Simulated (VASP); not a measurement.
VASP runs on ZnSe (space group F-43m) share one base input (PBE GGA, plane waves, VASP's PBE PAW potentials (set 64)) and change the settings named in each case.

**KPOINTS**
```
Automatic mesh
0
Gamma
5 5 5
0 0 0
```

### INCAR
```
! general
SYSTEM  = ZnSe
PREC    = Accurate
ENCUT   = 300   ! plane-wave cut-off (eV)
LREAL   = .FALSE.   ! projection in real space or not
LASPH   = .TRUE.

! electronic loop
EDIFF   = 1E-6   ! SCF stop (eV)
NELM    = 100   ! most electronic steps
ALGO    = Normal   ! blocked Davidson
LMAXMIX = 4   ! l cut-off of mixed one-centre charges

! smearing
ISMEAR  = 0
SIGMA   = 0.01

! functional
GGA     = PE   ! PBE

! ions
ISIF    = 2

! output
LWAVE   = .FALSE.
LCHARG  = .FALSE.
```

POSCAR:
```
ZnSe
1.0
  0.0000000000   2.8324450000   2.8324450000
  2.8324450000   0.0000000000   2.8324450000
  2.8324450000   2.8324450000   0.0000000000
Zn Se
1 1
Cart
  0.0000000000   0.0000000000   0.0000000000
  4.2486675000   4.2486675000   4.2486675000
```

POTCAR, in this order: Zn Se (PBE.64 set). Program: vasp_std.

| change | E(σ→0) (eV/atom) | pressure (GPa) |
|---|---|---|
| base run | -3.0001 | 2.45 |
| GGA_COMPAT = .FALSE., LNONCOLLINEAR = .TRUE., LSORBIT = .TRUE., MAGMOM = 0.0 0.0 0.0 0.0 0.0 0.0, program vasp_ncl | -3.0112 | 2.46 |
| GGA removed, GGA_COMPAT = .FALSE., LNONCOLLINEAR = .TRUE., LSORBIT = .TRUE., MAGMOM = 0.0 0.0 0.0 0.0 0.0 0.0, POTCAR Zn Se (LDA.64 set), program vasp_ncl | -3.6768 | -2.96 |
| AEXX = 0.25, HFSCREEN = 0.2, ISYM = 3, LHFCALC = .TRUE., PRECFOCK = Fast, KPOINTS 2×2×2 Γ-centred mesh | (withheld) | (withheld) |
| KPOINTS 2×2×2 Γ-centred mesh | -2.2713 | 8.21 |
| AEXX = 0.25, HFSCREEN = 0.2, ISYM = 3, LHFCALC = .TRUE., PRECFOCK = Fast, KPOINTS 3×3×3 Γ-centred mesh | -3.6021 | 2.36 |
| KPOINTS 3×3×3 Γ-centred mesh | -2.8683 | 3.68 |
| AEXX = 0.25, HFSCREEN = 0.2, ISYM = 3, LHFCALC = .TRUE., PRECFOCK = Fast, KPOINTS 4×4×4 Γ-centred mesh | (withheld) | (withheld) |
| KPOINTS 4×4×4 Γ-centred mesh | -2.9756 | 2.70 |
| AEXX = 0.25, HFRCUT = -1, ISYM = 3, LHFCALC = .TRUE., PRECFOCK = Fast, KPOINTS 2×2×2 Γ-centred mesh | -3.3098 | 6.27 |
| KPOINTS 2×2×2 Γ-centred mesh | -2.2713 | 8.21 |
| AEXX = 0.25, HFRCUT = -1, ISYM = 3, LHFCALC = .TRUE., PRECFOCK = Fast, KPOINTS 3×3×3 Γ-centred mesh | -3.8636 | 2.11 |
| KPOINTS 3×3×3 Γ-centred mesh | -2.8683 | 3.68 |

Question: What belongs in the gaps?

Answer: 
- AEXX = 0.25, HFSCREEN = 0.2, ISYM = 3, LHFCALC = .TRUE., PRECFOCK = Fast, KPOINTS 4×4×4 Γ-centred mesh, E(σ→0) (eV/atom): -3.6935
- AEXX = 0.25, HFSCREEN = 0.2, ISYM = 3, LHFCALC = .TRUE., PRECFOCK = Fast, KPOINTS 4×4×4 Γ-centred mesh, pressure (GPa): 1.46
- AEXX = 0.25, HFSCREEN = 0.2, ISYM = 3, LHFCALC = .TRUE., PRECFOCK = Fast, KPOINTS 2×2×2 Γ-centred mesh, E(σ→0) (eV/atom): -3.0985
- AEXX = 0.25, HFSCREEN = 0.2, ISYM = 3, LHFCALC = .TRUE., PRECFOCK = Fast, KPOINTS 2×2×2 Γ-centred mesh, pressure (GPa): 6.53

Energies of different potentials or functionals have different zeros.

The structure comes from a computed database's ZnSe entry; how it stands against other phases isn't given here. The cell was not relaxed at this level.
